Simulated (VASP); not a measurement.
Computed with PBEsol GGA, VASP's PBE PAW potentials (set 64) (plane waves; VASP 6.6.1).

The input files of a VASP run:

File POSCAR:
```
YNi2
3.5735680
  0.0000000000   1.0000000000   1.0000000000
  1.0000000000   0.0000000000   1.0000000000
  1.0000000000   1.0000000000   0.0000000000
Y Ni
2 4
Direct
  0.5000000000   0.5000000000   0.5000000000
  0.7500000000   0.7500000000   0.7500000000
  0.1250000000   0.1250000000   0.6250000000
  0.1250000000   0.6250000000   0.1250000000
  0.1250000000   0.1250000000   0.1250000000
  0.6250000000   0.1250000000   0.1250000000
```

INCAR:
```
SYSTEM  =  YNi2
PREC  =  Accurate; ENCUT  =  300; LREAL  =  .FALSE.
LASPH  =  .TRUE.
EDIFF  =  1E-6; NELM  =  100; ALGO  =  Normal
LMAXMIX  =  4
ISMEAR  =  -1; SIGMA  =  0.136
GGA  =  PS
ISIF  =  2
LWAVE  =  .FALSE.; LCHARG  =  .FALSE.
```

KPOINTS:
```
Automatic mesh
0
Gamma
7 7 7
0 0 0
```

POTCAR, in this order: Y_sv Ni (PBE.64 set). Program: vasp_std.

At this cut-off the stress carries a Pulay error, which pulls relaxed volumes low.

### Question
Estimate the energy per atom (σ→0), pressure, band gap (on the k-mesh).

### Answer

| Item | Value |
|---|---|
| energy per atom (σ→0) | -6.802 eV/atom |
| band gap (on the k-mesh) | none (metal, semimetal or under 0.01 eV) |
| pressure | -4.00 GPa |

File OSZICAR:
```
...
DAV:  13    -0.409367316134E+02    0.53736E-02   -0.78900E-03  2340   0.744E-01    0.507E-01
DAV:  14    -0.409363965523E+02    0.33506E-03   -0.24591E-03  2338   0.293E-01    0.112E-01
DAV:  15    -0.409364499498E+02   -0.53397E-04   -0.28228E-04  2434   0.961E-02    0.719E-02
DAV:  16    -0.409364179705E+02    0.31979E-04   -0.42895E-05  1939   0.550E-02    0.442E-02
DAV:  17    -0.409364111593E+02    0.68112E-05   -0.20644E-05  2262   0.234E-02    0.190E-02
DAV:  18    -0.409364098841E+02    0.12752E-05   -0.68908E-06  1817   0.231E-02    0.128E-02
DAV:  19    -0.409364097480E+02    0.13614E-06   -0.72798E-07   831   0.620E-03
   1 F= -.40936410E+02 E0= -.40813974E+02  d E =-.244871E+00
```

The structure comes from a computed database's YNi2 entry (Fd-3m); how it stands against other phases isn't given here. The cell was not relaxed at this level. The run is one of a series of settings (GGA = PS, POTCAR Y_sv Ni (PBE.64 set) against the base run), some of them coarse on purpose. The run is not spin-polarised, so no magnetic state was tried.
